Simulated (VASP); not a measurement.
```
CELL_PARAMETERS angstrom
      1.53791    -2.71087     0.00000
      1.53791     2.71087     0.00000
      0.00000     0.00000     3.42879
ATOMIC_POSITIONS crystal
  Hf 0.00000 0.00000 0.00000
  B  0.33333 0.66667 0.50000
  B  0.69800 0.36466 0.50000
```

The base run (VASP): PBE GGA, plane waves, VASP's PBE PAW potentials (set 64). Settings: 520 eV cut-off, 10×10×8 Γ-centred mesh, first-order Methfessel-Paxton smearing of 0.10 eV, potentials Hf_pv B, PREC = Accurate, LASPH = .TRUE., LREAL = .FALSE., ADDGRID not set.

One setting is varied; ΔE counts from the base run. The base run took about 30 core-seconds. Times come from single runs on busy shared machines, so they are rough: good to a factor of about 2.

Pressures at a finite cut-off, here 520 eV, hold a Pulay part, which wasn't tested here.

```csv
setting,cost over the base run,electronic steps,ΔE (meV/atom),pressure (GPa)
PREC = Low,within a factor of 2,13,0.0,12.77
PREC = Normal,within a factor of 2,13,0.0,12.77
PREC = Single,within a factor of 2,13,0.0,12.78
base run,reference,13,0.0,12.77
LASPH = .FALSE.,within a factor of 2,13,0.1,12.77
ADDGRID = .TRUE.,within a factor of 2,13,0.0,12.77
LREAL = Auto,about 2 times (not clear of the timing scatter),13,___,___
```

Q: What belongs in the gaps?

A: 
- LREAL = Auto, ΔE (meV/atom): -0.2
- LREAL = Auto, pressure (GPa): 12.80

Left out are runs that failed, have no time on record or changed the cell.

The compound is HfB2 in the AlB2 type structure. The cell was not relaxed at this level, it is distorted from the ideal structure.
